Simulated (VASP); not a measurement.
# PmN (Fm-3m) in VASP: a series of runs, part 2 of 2

VASP 6.6.1. The steps go on from the part before.

## 4. Single point, LDA+U, collinear spin, zero start

Input file INCAR:

```
ALGO     = Normal         # electronic algorithm
EDIFF    = 1E-6           # SCF threshold, eV
ENCUT    = 600            # plane-wave cutoff, eV
GGA      = CA             # functional
GGA_COMPAT= F            
ISIF     = 2              # what is computed and relaxed
ISMEAR   = 0              # smearing method
ISPIN    = 2              # spin polarisation
LASPH    = T              # aspherical terms in the spheres
LCHARG   = F              # write CHGCAR
LDAU     = T              # DFT+U
LDAUJ    = 0 0          
LDAUL    = 3 -1           # shell
LDAUPRINT= 1            
LDAUTYPE = 2            
LDAUU    = 2 0            # U, eV
LMAXMIX  = 6              # l up to which the mixer works
LORBIT   = 11             # projections on sites
LREAL    = F              # projectors in reciprocal space
LWAVE    = F              # write WAVECAR
MAGMOM   = 0 0            # initial moments
NBANDS   = 21             # bands
NELM     = 200            # most SCF steps
NUPDOWN  = 0.0            # fixed moment
PREC     = Accurate       # precision mode
SIGMA    = 0.05           # smearing width, eV
```

Input file KPOINTS:

```
k-points
0
Gamma
  6 6 6
```

Input file POSCAR:

```
PmN
1.0
    0.0000000000      2.5467554600      2.5467554600
    2.5467554600      0.0000000000      2.5467554600
    2.5467554600      2.5467554600      0.0000000000
Pm N
1 1
Direct
    0.5000000000      0.5000000000      0.5000000000
    0.0000000000      0.0000000000      0.0000000000
```

Potentials or basis: VASP PAW PBE potentials, release 64 (Pm, N).

On the command line:

```
cat potpaw_PBE.64/Pm/POTCAR potpaw_PBE.64/N/POTCAR > POTCAR
mpirun -np 1 vasp_std > vasp.out
```

OUTCAR:

```text
EDIFF = 1E-6
   ENCUT = 600
   GGA = CA
   ISIF = 2
   ISMEAR = 0
   ISPIN = 2
   LASPH = T
   LORBIT = 11
   LREAL = F
   NELM = 200
   NUPDOWN = 0.0
   PREC = Accurate

 ion  position               nearest neighbor table
   1  0.500  0.500  0.500-   2 2.55   2 2.55   2 2.55   2 2.55   2 2.55   2 2.55
   2  0.000  0.000  0.000-   1 2.55   1 2.55   1 2.55   1 2.55   1 2.55   1 2.55

  LATTYP: Found a face centered cubic cell.
 ALAT       =     5.0935109200

  Lattice vectors:

[... 1019 lines left out ...]
  external PRESSURE =    -156.4058002 kB  Pullay stress =       0.0000000 kB

 VOLUME and BASIS-vectors are now :
 -----------------------------------------------------------------------------
  energy-cutoff  :      600.00
  volume of cell :       33.04
      direct lattice vectors                 reciprocal lattice vectors
     0.000000000  2.546755460  2.546755460    -0.196328233  0.196328233  0.196328233
     2.546755460  0.000000000  2.546755460     0.196328233 -0.196328233  0.196328233
     2.546755460  2.546755460  0.000000000     0.196328233  0.196328233 -0.196328233

 POSITION                                       TOTAL-FORCE (eV/Angst)
 -----------------------------------------------------------------------------------
      2.54676      2.54676      2.54676         0.000000      0.000000      0.000000
      0.00000      0.00000      0.00000        -0.000000     -0.000000     -0.000000
 -----------------------------------------------------------------------------------
    total drift:                                0.000000     -0.000000      0.000000

  FREE ENERGIE OF THE ION-ELECTRON SYSTEM (eV)
  ---------------------------------------------------
  free  energy   TOTEN  =       -15.4227299329 eV

  energy  without entropy=      -15.4137028509  energy(sigma->0) =      -15.41821639

 total charge

# of ion       s       p       d       f       tot
--------------------------------------------------
    1        1.997   5.611   0.576   4.070  12.254
    2        1.240   2.314   0.000   0.000   3.554
--------------------------------------------------
tot          3.237   7.925   0.576   4.070  15.808

 magnetization (x)

# of ion       s       p       d       f       tot
--------------------------------------------------
    1       -0.000   0.000  -0.000   0.000   0.000
    2       -0.000  -0.000   0.000   0.000  -0.000
--------------------------------------------------
tot         -0.000  -0.000  -0.000   0.000   0.000
```

Run time: 33 s. Hardware: 1 thread of Intel Xeon 8481C, shared host; peak memory 0.18 GiB.

Results:

```yaml
Free_energy: -15.4227 eV
Pressure: -15.6 GPa
Net_moment: 0.00 μB per cell
Valence_electrons_inside_the_program's_atomic_spheres: Pm 12.25; N 3.55
```

Eigenvalues of the final occupation matrices:
```csv
site,spin,trace,eigenvalues
site 1 f,1,2.04,0.00 0.04 0.04 0.04 0.64 0.64 0.64
site 1 f,2,2.04,0.00 0.04 0.04 0.04 0.64 0.64 0.64
```

Caveat: the magnetic or orbital state may not be the lowest; the cell stands under tension; the PAW data sets were made with another functional, which shifts forces and pressure a little; spin-orbit coupling is left out, which moves the levels of the heavy elements; the total moment is fixed, so each spin has its own Fermi level.

## 5. Summary

| spin | fixed moment (μB) | pressure (GPa) | moment (μB) |
| --- | --- | --- | --- |
| collinear | 3.6 | -11.0 | 3.60 |
| collinear, ferromagnetic start | 1.0 | -13.5 | 1.00 |
| collinear, zero start | 0.0 | -15.6 | 0.00 |

Alike in all rows: task single point; level LDA+U; potentials or basis VASP PAW PBE potentials, release 64 (Pm, N); Pm f U = 2.0 eV; cell as given; k mesh 6 × 6 × 6; cutoff (eV) 600; smearing gaussian 0.05 eV.

Caveats: the magnetic or orbital state may not be the lowest; the cell stands under tension; the PAW data sets were made with another functional, which shifts forces and pressure a little; spin-orbit coupling is left out, which moves the levels of the heavy elements; the total moment is fixed, so each spin has its own Fermi level and the state may be an excited one (at least some runs); the total moment is fixed, so each spin has its own Fermi level (at least some runs).

Total energies depend on the potentials used, so only differences within one code and one set of settings carry meaning.
